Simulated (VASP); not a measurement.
All values below come from PBE GGA, VASP's PBE PAW potentials (set 64) (plane waves; VASP).

VASP input:

POSCAR:
```
SmMg3
1
    0.0000000000     3.6749600000     3.6749600000
    3.6749600000     0.0000000000     3.6749600000
    3.6749600000     3.6749600000     0.0000000000
Sm Mg
1 3
Direct
  0.0000000000   0.0000000000   0.0000000000
  0.5000000000   0.5000000000   0.5000000000
  0.7500000000   0.7500000000   0.7500000000
  0.2500000000   0.2500000000   0.2500000000
```

File KPOINTS:
```
K-points
0
G
  6 6 6
```

**INCAR**
```
! general
SYSTEM =SmMg3
PREC   =Accurate
ENCUT  =520
LREAL  =F
LASPH  =T

! electronic loop
EDIFF  =1E-6
NELM   =100
ALGO   =Normal
LMAXMIX=6

! smearing
ISMEAR =1
SIGMA  =0.1

! functional
GGA    =PE

! ions
ISIF   =2

! output
LWAVE  =F
LCHARG =F
```

POTCAR, in this order: Sm_3 Mg (PBE.64 set). Program: vasp_std.

The run wrote:

OSZICAR:
```
       N       E                     dE             d eps       ncg     rms          rms(c)
DAV:   1     0.735077614157E+02    0.73508E+02   -0.64313E+03   384   0.112E+03
DAV:   2    -0.735257015712E+01   -0.80860E+02   -0.78620E+02   452   0.229E+02
DAV:   3    -0.961818080966E+01   -0.22656E+01   -0.21451E+01   512   0.334E+01
DAV:   4    -0.967055865668E+01   -0.52378E-01   -0.52092E-01   456   0.486E+00
DAV:   5    -0.967240159861E+01   -0.18429E-02   -0.18425E-02   508   0.816E-01    0.324E+00
DAV:   6    -0.962588895004E+01    0.46513E-01   -0.77378E-02   512   0.101E+00    0.193E+00
DAV:   7    -0.960630028332E+01    0.19589E-01   -0.49563E-02   544   0.104E+00    0.297E-01
DAV:   8    -0.960456608328E+01    0.17342E-02   -0.37687E-03   444   0.443E-01    0.696E-02
DAV:   9    -0.960451730036E+01    0.48783E-04   -0.18021E-04   492   0.136E-01    0.128E-02
DAV:  10    -0.960451745428E+01   -0.15392E-06   -0.36739E-06   456   0.136E-02
   1 F= -.96045175E+01 E0= -.96033128E+01  d E =-.361396E-02
```

File OUTCAR:
```
------------------------ aborting loop because EDIFF is reached ----------------------------------------
  FORCE on cell =-STRESS in cart. coord.  units (eV):
  Direction    XX          YY          ZZ          XY          YZ          ZX
  --------------------------------------------------------------------------------------
  Total        0.1563497      0.1563497      0.1563497      0.0000000      0.0000000     -0.0000000
  in kB        2.5235953      2.5235953      2.5235953      0.0000000      0.0000000     -0.0000000
  external PRESSURE =       2.5235953 kB  Pullay stress =       0.0000000 kB
  volume of cell :       99.26
      direct lattice vectors                 reciprocal lattice vectors
     0.000000000  3.674960000  3.674960000    -0.136055903  0.136055903  0.136055903
     3.674960000  0.000000000  3.674960000     0.136055903 -0.136055903  0.136055903
     3.674960000  3.674960000  0.000000000     0.136055903  0.136055903 -0.136055903
 POSITION                                       TOTAL-FORCE (eV/Angst)
 -----------------------------------------------------------------------------------
      0.00000      0.00000      0.00000        -0.000000     -0.000000      0.000000
      3.67496      3.67496      3.67496        -0.000000     -0.000000     -0.000000
      5.51244      5.51244      5.51244         0.000000     -0.000000     -0.000000
      1.83748      1.83748      1.83748        -0.000000      0.000000      0.000000
 -----------------------------------------------------------------------------------
    total drift:                               -0.000000      0.000000     -0.000000
  FREE ENERGIE OF THE ION-ELECTRON SYSTEM (eV)
  ---------------------------------------------------
  free  energy   TOTEN  =        -9.6045174543 eV

  energy  without entropy=       -9.6009034897  energy(sigma->0) =       -9.60331280
```
(Selected blocks of OUTCAR.)

The 4f electrons are frozen in the core of the lanthanide potential, so 4f levels, which can set the real gap, and their magnetism are missing.

The structure comes from a computed database's SmMg3 entry (Fm-3m); how it stands against other phases isn't given here. The cell was not relaxed at this level. The electron count is odd and the run is not spin-polarised, which forces a metal.
